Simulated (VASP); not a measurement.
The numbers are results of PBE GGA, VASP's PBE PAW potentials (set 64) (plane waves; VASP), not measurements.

Input for VASP

KPOINTS:
```
K-points
0
G
  4 4 4
```

### INCAR
```
ALGO=Normal
EDIFF=1E-6
ENCUT=400
GGA=PE
ISIF=2
ISMEAR=-1
LASPH=.TRUE.
LCHARG=.FALSE.
LREAL=.FALSE.
LWAVE=.FALSE.
NELM=100
PREC=Accurate
SIGMA=0.02
SYSTEM=LiCl
```

### POSCAR
```
LiCl
1.0
  0.0000000000   2.4803460000   2.4803460000
  2.4803460000   0.0000000000   2.4803460000
  2.4803460000   2.4803460000   0.0000000000
Li Cl
1 1
Cart
  0.0000000000   0.0000000000   0.0000000000
  2.4803460000   2.4803460000   2.4803460000
```

POTCAR, in this order: Li_sv Cl (PBE.64 set). Program: vasp_std.

Problem. What will the output report for the number of irreducible k-points (NKPTS), largest plane-wave count, number of space-group operations, FFT grid (NGX, NGY, NGZ)?

Solution. 
| Item | Value |
|---|---|
| number of irreducible k-points (NKPTS) | 8 |
| largest plane-wave count | 568 |
| number of space-group operations | 48 |
| FFT grid (NGX, NGY, NGZ) | 24 × 24 × 24 |

The structure comes from a computed database's rocksalt LiCl entry, with the cell scaled; how it stands against other phases isn't given here. The cell was not relaxed at this level. The k-mesh is coarse (spacing up to 0.55 per Å, 2π included); the counts above are fixed by the input, but energies from such a mesh may not be converged. The run is one of a series of settings (KPOINTS 4×4×4 Γ-centred mesh against the base run), some of them coarse on purpose.
